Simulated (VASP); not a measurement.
These are LDA (Ceperley-Alder, Perdew-Zunger), VASP's LDA PAW potentials (set 64) (plane waves; VASP) values and carry that method's errors.

The input files of a VASP run:

### POSCAR
```
ZnSiP2
1.0
 -2.6563377027   2.6563377027   5.1809006516
  2.6563377027  -2.6563377027   5.1809006516
  2.6563377027   2.6563377027  -5.1809006516
Zn Si P
2 2 4
Direct
  0.0000000000   1.0000000000   1.0000000000
  0.7500000000   0.2500000000   0.5000000000
  0.5000000000   0.5000000000   0.0000000000
  0.2500000000   0.7500000000   0.5000000000
  0.8750000000   0.8616137813   0.4866137813
  0.1383862187   0.6250000000   0.0133862187
  0.3750000000   0.3883862187   0.5133862187
  0.6116137813   0.1250000000   0.9866137813
```

**INCAR**
```
! general
SYSTEM  = ZnSiP2
PREC    = Accurate
ENCUT   = 500   ! plane-wave cut-off (eV)
LREAL   = F
LASPH   = T   ! aspherical one-centre terms

! electronic loop
EDIFF   = 1E-6   ! SCF stop (eV)
NELM    = 100
ALGO    = Normal   ! blocked Davidson
LMAXMIX = 4

! smearing
ISMEAR  = 0
SIGMA   = 0.05   ! width (eV)

! ions
IBRION  = 2
NSW     = 40   ! most ionic steps
ISIF    = 3
EDIFFG  = -0.02   ! ionic stop

! output
LWAVE   = F
LCHARG  = F
```

### KPOINTS
```
Automatic mesh
0
Gamma
6 6 6
0 0 0
```

POTCAR, in this order: Zn Si P (LDA.64 set). Program: vasp_std.

The run wrote:

File OSZICAR:
```
       N       E                     dE             d eps       ncg     rms          rms(c)
DAV:   1     0.319800352150E+03    0.31980E+03   -0.22674E+04  1860   0.169E+03
DAV:   2    -0.839830682841E+01   -0.32820E+03   -0.31937E+03  1923   0.364E+02
DAV:   3    -0.428966151790E+02   -0.34498E+02   -0.33501E+02  2191   0.118E+02
DAV:   4    -0.439887668839E+02   -0.10922E+01   -0.10878E+01  2267   0.209E+01
DAV:   5    -0.440147827067E+02   -0.26016E-01   -0.26007E-01  2286   0.332E+00    0.128E+01
DAV:   6    -0.425263852696E+02    0.14884E+01   -0.44099E+00  2564   0.583E+01    0.866E+00
DAV:   7    -0.424260009300E+02    0.10038E+00   -0.33916E+00  2084   0.124E+01    0.392E+00
DAV:   8    -0.423973813601E+02    0.28620E-01   -0.90378E-02  2626   0.205E+00    0.151E+00
DAV:   9    -0.423892067454E+02    0.81746E-02   -0.35089E-02  2622   0.251E+00    0.203E-01
DAV:  10    -0.423887793021E+02    0.42744E-03   -0.33077E-03  2933   0.887E-01    0.158E-01
DAV:  11    -0.423887895767E+02   -0.10275E-04   -0.59880E-04  2259   0.133E-01    0.656E-02
DAV:  12    -0.423887914141E+02   -0.18374E-05   -0.32489E-05  2488   0.446E-02    0.311E-02
DAV:  13    -0.423887938751E+02   -0.24610E-05   -0.55188E-05  3013   0.862E-02    0.138E-02
DAV:  14    -0.423887903471E+02    0.35280E-05   -0.18125E-05  2750   0.580E-02    0.841E-03
DAV:  15    -0.423887902871E+02    0.60023E-07   -0.12939E-06  1456   0.666E-03
   1 F= -.42388790E+02 E0= -.42388790E+02  d E =-.423888E+02
       N       E                     dE             d eps       ncg     rms          rms(c)
DAV:   1    -0.423895738734E+02   -0.78353E-03   -0.12831E-02  2478   0.156E+00    0.195E-01
DAV:   2    -0.423890452535E+02    0.52862E-03   -0.32064E-03  2443   0.122E+00    0.825E-02
DAV:   3    -0.423889573979E+02    0.87856E-04   -0.16196E-04  2262   0.154E-01    0.431E-02
DAV:   4    -0.423889229029E+02    0.34495E-04   -0.59847E-05  2481   0.673E-02    0.893E-03
DAV:   5    -0.423889223646E+02    0.53823E-06   -0.11252E-05  2234   0.491E-02    0.683E-03
DAV:   6    -0.423889221352E+02    0.22944E-06   -0.18363E-06  1391   0.121E-02
   2 F= -.42388922E+02 E0= -.42388922E+02  d E =-.131848E-03
```

### OUTCAR
```
------------------------ aborting loop because EDIFF is reached ----------------------------------------
  FORCE on cell =-STRESS in cart. coord.  units (eV):
  Direction    XX          YY          ZZ          XY          YZ          ZX
  --------------------------------------------------------------------------------------
  Total       -0.0766806     -0.0766806      0.0344877      0.0000000      0.0000000      0.0000000
  in kB       -0.8391809     -0.8391809      0.3774276      0.0000000      0.0000000      0.0000000
  external PRESSURE =      -0.4336448 kB  Pullay stress =       0.0000000 kB
  volume of cell :      146.40
      direct lattice vectors                 reciprocal lattice vectors
    -2.656354224  2.656354224  5.186908123     0.000000000  0.188227909  0.096396541
     2.656354224 -2.656354224  5.186908123     0.188227909  0.000000000  0.096396541
     2.656354224  2.656354224 -5.186908123     0.188227909  0.188227909  0.000000000
 POSITION                                       TOTAL-FORCE (eV/Angst)
 -----------------------------------------------------------------------------------
      0.00000      5.31271      0.00000        -0.000000      0.000000      0.000000
      0.00000      2.65635      2.59345        -0.000000     -0.000000     -0.000000
      2.65635      2.65635      0.00000        -0.000000     -0.000000     -0.000000
      2.65635      0.00000      2.59345        -0.000000      0.000000      0.000000
      1.25695      1.32818      6.48364        -0.001048      0.000000      0.000000
      1.32818     -1.25695      3.89018        -0.000000      0.001048      0.000000
      1.39940      1.32818      1.29673         0.001048     -0.000000      0.000000
      1.32818      3.91331     -1.29673        -0.000000     -0.001048      0.000000
 -----------------------------------------------------------------------------------
    total drift:                               -0.000003     -0.000003     -0.000003
  FREE ENERGIE OF THE ION-ELECTRON SYSTEM (eV)
  ---------------------------------------------------
  free  energy   TOTEN  =       -42.3889221352 eV

  energy  without entropy=      -42.3889221352  energy(sigma->0) =      -42.38892214

 reached required accuracy - stopping structural energy minimisation
```
(Selected blocks of OUTCAR.)

CONTCAR:
```
ZnSiP2
   1.00000000000000
    -2.6563542242772122    2.6563542242772122    5.1869081226629969
     2.6563542242772122   -2.6563542242772122    5.1869081226629969
     2.6563542242772122    2.6563542242772122   -5.1869081226629969
  Zn              Si              P
     2     2     4
Direct
     1.0000000000000000    0.0000000000000000    1.0000000000000000
     0.7500000000000000    0.2500000000000000    0.5000000000000000
     0.5000000000000000    0.5000000000000000    1.0000000000000000
     0.2500000000000000    0.7500000000000000    0.5000000000000000
     0.8750000000000000    0.8615936121291735    0.4865936121291735
     0.1384063878708265    0.6250000000000000    0.0134063878708265
     0.3750000000000000    0.3884063878708265    0.5134063878708265
     0.6115936121291735    0.1250000000000000    0.9865936121291735
```

OUTCAR:
```
 val. band max:        4.8819709598   @ k =   0.0000   0.0000   0.0000

 cond. band min:       5.9916616690   @ k =   0.0000   0.0000   0.0000


 Fermi energy:         5.1261985721

 k-point     1 :       0.0000    0.0000    0.0000
  band No.  band energies     occupation
      1      -8.3737      2.00000
      2      -5.3361      2.00000
      3      -5.3314      2.00000
      4      -5.3314      2.00000
      5      -3.8097      2.00000
      6      -2.2482      2.00000
      7      -2.1902      2.00000
      8      -2.1902      2.00000
      9      -2.1719      2.00000
     10      -2.0510      2.00000
     11      -2.0083      2.00000
     12      -1.9938      2.00000
     13      -1.8826      2.00000
     14      -1.8482      2.00000
     15      -1.8482      2.00000
     16      -1.5914      2.00000
     17      -0.1716      2.00000
     18       0.4026      2.00000
     19       0.4026      2.00000
     20       0.7011      2.00000
     21       1.1610      2.00000
     22       2.3626      2.00000
     23       2.3626      2.00000
     24       4.7604      2.00000
     25       4.7604      2.00000
     26       4.8820      2.00000
     27       5.9917      0.00000
     28       6.6098      0.00000
     29       7.6017      0.00000
     30       8.1321      0.00000
     31       8.1321      0.00000

 k-point     2 :       0.1667    0.0000   -0.0000
  band No.  band energies     occupation
      1      -8.2413      2.00000
      2      -5.6434      2.00000
      3      -5.4391      2.00000
      4      -5.3879      2.00000
      5      -3.5426      2.00000
      6      -2.3119      2.00000
      7      -2.2541      2.00000
      8      -2.1811      2.00000
      9      -2.1375      2.00000
     10      -2.1158      2.00000
     11      -2.0394      2.00000
     12      -1.9653      2.00000
     13      -1.9530      2.00000
     14      -1.8825      2.00000
     15      -1.7771      2.00000
     16      -1.3959      2.00000
     17      -0.1638      2.00000
...
```

The compound is ZnSiP2 in the chalcopyrite structure. This run relaxes it. Symmetry was kept, so distortions that lower it aren't found.
